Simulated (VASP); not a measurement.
OSZICAR of a VASP run on InN (space group F-43m):

**OSZICAR**
```
       N       E                     dE             d eps       ncg     rms          rms(c)
DAV:   1     0.118967493648E+03    0.11897E+03   -0.68476E+03    52   0.128E+03
DAV:   2    -0.147068698502E+01   -0.12044E+03   -0.11343E+03    52   0.326E+02
DAV:   3    -0.118046273031E+02   -0.10334E+02   -0.10188E+02    72   0.982E+01
DAV:   4    -0.120083587562E+02   -0.20373E+00   -0.20362E+00    52   0.156E+01
DAV:   5    -0.120171718556E+02   -0.88131E-02   -0.88128E-02    75   0.302E+00    0.973E+00
DAV:   6    -0.989402154976E+01    0.21232E+01   -0.71798E+00    78   0.473E+01    0.577E+00
DAV:   7    -0.988371229722E+01    0.10309E-01   -0.39300E-01    52   0.746E+00    0.240E+00
DAV:   8    -0.987326071206E+01    0.10452E-01   -0.58248E-02    62   0.277E+00    0.617E-01
DAV:   9    -0.987191933297E+01    0.13414E-02   -0.69984E-03    83   0.158E+00    0.212E-01
DAV:  10    -0.987255940474E+01   -0.64007E-03   -0.14540E-03    57   0.343E-01    0.814E-02
DAV:  11    -0.987263105997E+01   -0.71655E-04   -0.81466E-05    62   0.777E-02    0.218E-02
DAV:  12    -0.987263263844E+01   -0.15785E-05   -0.11642E-05    57   0.426E-02    0.976E-03
DAV:  13    -0.987263250367E+01    0.13476E-06   -0.10618E-06    41   0.154E-02
   1 F= -.98726325E+01 E0= -.98725669E+01  d E =-.131156E-03
```

Task: Which electronic solver shows in the log?

Result: It is blocked Davidson (ALGO = Normal, or the opening steps of other solvers). The INCAR had ALGO = Normal.

Task: Can the final energy be trusted as converged?

Result: Self-consistency was reached. It stopped with EDIFF = 1E-6, NELM = 100 (revPBE GGA, plane waves, VASP's PBE PAW potentials (set 64)).

The structure comes from a computed database's InN entry; how it stands against other phases isn't given here. The cell was not relaxed at this level. The k-mesh is coarse (spacing up to 1.09 per Å, 2π included), so the numbers may not be converged in it. The run is one of a series of settings (ENCUT = 320, KPOINTS 2×2×2 Γ-centred mesh shifted by (0.5, 0.5, 0.5) against the base run), some of them coarse on purpose.
